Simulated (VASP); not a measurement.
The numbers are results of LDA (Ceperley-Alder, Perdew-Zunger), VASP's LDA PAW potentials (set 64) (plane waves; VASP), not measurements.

A VASP calculation is set up with these files.

### INCAR
```
ALGO = Normal
EDIFF = 1E-6
EDIFFG = -0.02
ENCUT = 500
IBRION = 2
ISIF = 3
ISMEAR = 0
LASPH = .TRUE.
LCHARG = .FALSE.
LMAXMIX = 4
LREAL = .FALSE.
LWAVE = .FALSE.
NELM = 100
NSW = 40
PREC = Accurate
PSTRESS = 200
SIGMA = 0.05
SYSTEM = ZnSiP2
```

File KPOINTS:
```
Automatic mesh
0
Gamma
6 6 6
0 0 0
```

**POSCAR**
```
ZnSiP2
1
   -2.5804912360     2.5804912360     5.0448822599
    2.5804912360    -2.5804912360     5.0448822599
    2.5804912360     2.5804912360    -5.0448822599
Zn Si P
2 2 4
Direct
  0.0000000000   0.0000000000   0.0000000000
  0.7500000000   0.2500000000   0.5000000000
  0.5000000000   0.5000000000   0.0000000000
  0.2500000000   0.7500000000   0.5000000000
  0.8750000000   0.8637961623   0.4887961623
  0.1362038377   0.6250000000   0.0112038377
  0.3750000000   0.3862038377   0.5112038377
  0.6137961623   0.1250000000   0.9887961623
```

POTCAR, in this order: Zn Si P (LDA.64 set). Program: vasp_std.

Output

File OSZICAR:
```
       N       E                     dE             d eps       ncg     rms          rms(c)
DAV:   1     0.333209257729E+03    0.33321E+03   -0.22916E+04  1860   0.174E+03
DAV:   2    -0.698978477864E+01   -0.34020E+03   -0.33087E+03  1958   0.375E+02
DAV:   3    -0.428295336823E+02   -0.35840E+02   -0.35280E+02  2232   0.121E+02
DAV:   4    -0.439452970533E+02   -0.11158E+01   -0.11127E+01  2210   0.217E+01
DAV:   5    -0.439725595230E+02   -0.27262E-01   -0.27255E-01  2384   0.340E+00    0.146E+01
DAV:   6    -0.422060247724E+02    0.17665E+01   -0.54766E+00  2517   0.691E+01    0.998E+00
DAV:   7    -0.420788884951E+02    0.12714E+00   -0.42051E+00  2148   0.156E+01    0.478E+00
DAV:   8    -0.420501034036E+02    0.28785E-01   -0.11469E-01  2419   0.216E+00    0.178E+00
DAV:   9    -0.420390858072E+02    0.11018E-01   -0.40544E-02  2417   0.293E+00    0.225E-01
DAV:  10    -0.420383904304E+02    0.69538E-03   -0.50076E-03  2912   0.999E-01    0.186E-01
DAV:  11    -0.420384080645E+02   -0.17634E-04   -0.76429E-04  2285   0.182E-01    0.668E-02
DAV:  12    -0.420383952019E+02    0.12863E-04   -0.70172E-05  2704   0.631E-02    0.344E-02
DAV:  13    -0.420383966209E+02   -0.14191E-05   -0.11292E-04  2930   0.948E-02    0.214E-02
DAV:  14    -0.420383906158E+02    0.60051E-05   -0.34107E-05  2624   0.741E-02    0.144E-02
DAV:  15    -0.420383906671E+02   -0.51262E-07   -0.25598E-06  1903   0.828E-03
   1 F= -.25264446E+02 E0= -.25264446E+02  d E =-.252644E+02
       N       E                     dE             d eps       ncg     rms          rms(c)
DAV:   1    -0.508770334491E+02   -0.88386E+01   -0.13753E+02  2415   0.191E+02    0.276E+01
DAV:   2    -0.418202622403E+02    0.90568E+01   -0.10056E+02  2164   0.259E+02    0.129E+01
DAV:   3    -0.395744269179E+02    0.22458E+01   -0.18350E+01  2331   0.794E+01    0.593E+00
DAV:   4    -0.393691049040E+02    0.20532E+00   -0.42222E+00  2831   0.212E+01    0.353E+00
DAV:   5    -0.392840343179E+02    0.85071E-01   -0.54766E-01  2552   0.139E+01    0.238E+00
DAV:   6    -0.392678406477E+02    0.16194E-01   -0.58141E-02  2635   0.222E+00    0.131E+00
DAV:   7    -0.392614254263E+02    0.64152E-02   -0.56622E-03  3286   0.204E+00    0.256E-01
DAV:   8    -0.392614821114E+02   -0.56685E-04   -0.85357E-03  2966   0.142E+00    0.145E-01
DAV:   9    -0.392616703599E+02   -0.18825E-03   -0.19764E-03  2063   0.327E-01    0.178E-01
DAV:  10    -0.392616770110E+02   -0.66511E-05   -0.45918E-05  2499   0.133E-01    0.208E-01
DAV:  11    -0.392618725323E+02   -0.19552E-03   -0.19531E-03  2338   0.693E-01    0.254E-01
DAV:  12    -0.392621017800E+02   -0.22925E-03   -0.44266E-04  2134   0.111E-01    0.418E-01
DAV:  13    -0.392617781626E+02    0.32362E-03   -0.27824E-04  2345   0.272E-01    0.259E-01
DAV:  14    -0.392616352369E+02    0.14293E-03   -0.22416E-04  2394   0.262E-01    0.145E-01
DAV:  15    -0.392615858896E+02    0.49347E-04   -0.14394E-04  2422   0.184E-01    0.504E-02
DAV:  16    -0.392615829705E+02    0.29191E-05   -0.36525E-05  2944   0.591E-02    0.186E-02
DAV:  17    -0.392615832569E+02   -0.28644E-06   -0.33929E-06  1571   0.276E-02
   2 F= -.24887835E+02 E0= -.24887835E+02  d E =0.376611E+00
       N       E                     dE             d eps       ncg     rms          rms(c)
DAV:   1    -0.446213874441E+02   -0.53598E+01   -0.51637E+01  2325   0.139E+02    0.134E+01
DAV:   2    -0.417879919251E+02    0.28334E+01   -0.12560E+01  2373   0.831E+01    0.563E+00
DAV:   3    -0.414782293656E+02    0.30976E+00   -0.82800E-01  2119   0.580E+00    0.344E+00
DAV:   4    -0.413271042574E+02    0.15113E+00   -0.18018E-01  2138   0.367E+00    0.797E-01
DAV:   5    -0.413155669071E+02    0.11537E-01   -0.29581E-02  2436   0.441E+00    0.315E-01
DAV:   6    -0.413150155311E+02    0.55138E-03   -0.11139E-02  2192   0.103E+00    0.122E-01
DAV:   7    -0.413149492620E+02    0.66269E-04   -0.47324E-04  2877   0.361E-01    0.610E-02
DAV:   8    -0.413149569280E+02   -0.76660E-05   -0.11122E-04  2154   0.104E-01    0.186E-02
DAV:   9    -0.413149583132E+02   -0.13852E-05   -0.65260E-06  2472   0.586E-02    0.585E-03
DAV:  10    -0.413149583268E+02   -0.13551E-07   -0.23464E-06  1567   0.122E-02
   3 F= -.25526796E+02 E0= -.25526796E+02  d E =-.262350E+00
       N       E                     dE             d eps       ncg     rms          rms(c)
DAV:   1    -0.412935091531E+02    0.21449E-01   -0.11639E-02  2408   0.193E+00    0.208E-01
DAV:   2    -0.412928068029E+02    0.70235E-03   -0.38053E-03  2351   0.159E+00    0.806E-02
DAV:   3    -0.412927238318E+02    0.82971E-04   -0.13686E-04  2402   0.179E-01    0.447E-02
DAV:   4    -0.412926892379E+02    0.34594E-04   -0.80634E-05  2028   0.419E-02    0.980E-03
DAV:   5    -0.412926879007E+02    0.13372E-05   -0.53374E-06  2010   0.377E-02    0.784E-03
DAV:   6    -0.412926874667E+02    0.43397E-06   -0.19944E-06  1264   0.107E-02
   4 F= -.25526934E+02 E0= -.25526934E+02  d E =-.262488E+00
       N       E                     dE             d eps       ncg     rms          rms(c)
DAV:   1    -0.412881796155E+02    0.45083E-02   -0.83410E-02  1867   0.136E+00    0.199E-01
DAV:   2    -0.412885608196E+02   -0.38120E-03   -0.64242E-03  2425   0.618E-01    0.102E-01
DAV:   3    -0.412884975805E+02    0.63239E-04   -0.25491E-04  2335   0.169E-01    0.597E-02
DAV:   4    -0.412884805084E+02    0.17072E-04   -0.10748E-04  2555   0.803E-02    0.241E-02
DAV:   5    -0.412884803367E+02    0.17165E-06   -0.14779E-05  2175   0.330E-02    0.117E-02
DAV:   6    -0.412884801143E+02    0.22248E-06   -0.30612E-07  1322   0.511E-03
   5 F= -.25528949E+02 E0= -.25528949E+02  d E =-.201460E-02
       N       E                     dE             d eps       ncg     rms          rms(c)
DAV:   1    -0.412870345570E+02    0.14458E-02   -0.50077E-03  1874   0.334E-01    0.491E-02
DAV:   2    -0.412870584290E+02   -0.23872E-04   -0.39059E-04  2416   0.151E-01    0.248E-02
DAV:   3    -0.412870547123E+02    0.37167E-05   -0.15316E-05  2334   0.410E-02    0.146E-02
DAV:   4    -0.412870536775E+02    0.10348E-05   -0.63907E-06  2221   0.198E-02    0.584E-03
DAV:   5    -0.412870536608E+02    0.16638E-07   -0.81715E-07  1114   0.835E-03
   6 F= -.25529035E+02 E0= -.25529035E+02  d E =-.210067E-02
```

File OUTCAR:
```
------------------------ aborting loop because EDIFF is reached ----------------------------------------
  FORCE on cell =-STRESS in cart. coord.  units (eV):
  Direction    XX          YY          ZZ          XY          YZ          ZX
  --------------------------------------------------------------------------------------
  Total       15.7538438     15.7538438     15.7880956      0.0000000      0.0000000      0.0000000
  in kB      199.9470082    199.9470082    200.3817312      0.0000000      0.0000000      0.0000000
  external PRESSURE =       0.0919159 kB  Pullay stress =     200.0000000 kB
  volume of cell :      126.24
      direct lattice vectors                 reciprocal lattice vectors
    -2.527319838  2.527319838  4.940851515     0.000000000  0.197838039  0.101197131
     2.527319838 -2.527319838  4.940851515     0.197838039  0.000000000  0.101197131
     2.527319838  2.527319838 -4.940851515     0.197838039  0.197838039  0.000000000
 POSITION                                       TOTAL-FORCE (eV/Angst)
 -----------------------------------------------------------------------------------
      0.00000      5.05464      0.00000        -0.000000      0.000000     -0.000000
      0.00000      2.52732      2.47043        -0.000000      0.000000     -0.000000
      2.52732      2.52732      0.00000        -0.000000      0.000000      0.000000
      2.52732      0.00000      2.47043        -0.000000      0.000000     -0.000000
      1.21448      1.26366      6.17606         0.001411      0.000000     -0.000000
      1.26366     -1.21448      3.70564        -0.000000     -0.001411     -0.000000
      1.31284      1.26366      1.23521        -0.001411      0.000000     -0.000000
      1.26366      3.74180     -1.23521        -0.000000      0.001411     -0.000000
 -----------------------------------------------------------------------------------
    total drift:                               -0.000004     -0.000004     -0.000005
  FREE ENERGIE OF THE ION-ELECTRON SYSTEM (eV)
  ---------------------------------------------------
  free  energy   TOTEN  =       -41.2870536608 eV

  energy  without entropy=      -41.2870536608  energy(sigma->0) =      -41.28705366
  enthalpy is  TOTEN    =       -25.5290346695 eV   P V=       15.7580189914

 reached required accuracy - stopping structural energy minimisation
```
(Selected blocks of OUTCAR.)

CONTCAR:
```
ZnSiP2
   1.00000000000000
    -2.5273198375163490    2.5273198375163490    4.9408515149537227
     2.5273198375163490   -2.5273198375163490    4.9408515149537227
     2.5273198375163490    2.5273198375163490   -4.9408515149537227
  Zn              Si              P
     2     2     4
Direct
     1.0000000000000000    0.0000000000000000    1.0000000000000000
     0.7500000000000000    0.2500000000000000    0.5000000000000000
     0.5000000000000000    0.5000000000000000    1.0000000000000000
     0.2500000000000000    0.7500000000000000    0.5000000000000000
     0.8750000000000000    0.8652701368403187    0.4902701368403187
     0.1347298631596813    0.6250000000000000    0.0097298631596813
     0.3750000000000000    0.3847298631596813    0.5097298631596813
     0.6152701368403187    0.1250000000000000    0.9902701368403187
```

Energy and stress use the plane-wave basis of the starting cell.

The compound is ZnSiP2 in the chalcopyrite structure. This run relaxes it under an external pressure of 20 GPa. Symmetry was kept, so distortions that lower it aren't found.
